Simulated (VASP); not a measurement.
Data:

```
CELL_PARAMETERS angstrom
      1.31864    -2.30460     0.00000
      1.31864     2.30460     0.00000
      0.00000     0.00000     5.05772
ATOMIC_POSITIONS crystal
  Zn 0.33333 0.66667 0.25000
  Zn 0.69065 0.35731 0.75000
```

Level of theory: PBE GGA, VASP's PBE PAW potentials (set 64) (plane waves; VASP 6.6.1). Run with 400 eV cut-off, 14×14×7 Γ-centred mesh, first-order Methfessel-Paxton smearing of 0.10 eV, potentials Zn.

Q: Give the stress tensor in GPa (positive for a compressed cell).

A: 
```
-0.29  -0.15   0.00
-0.15  -0.12   0.00
 0.00   0.00  -1.55
```
The pressure is its mean diagonal, -0.65 GPa.

The compound is Zn in the hcp structure. The cell was not relaxed at this level, atoms are displaced from their ideal sites.
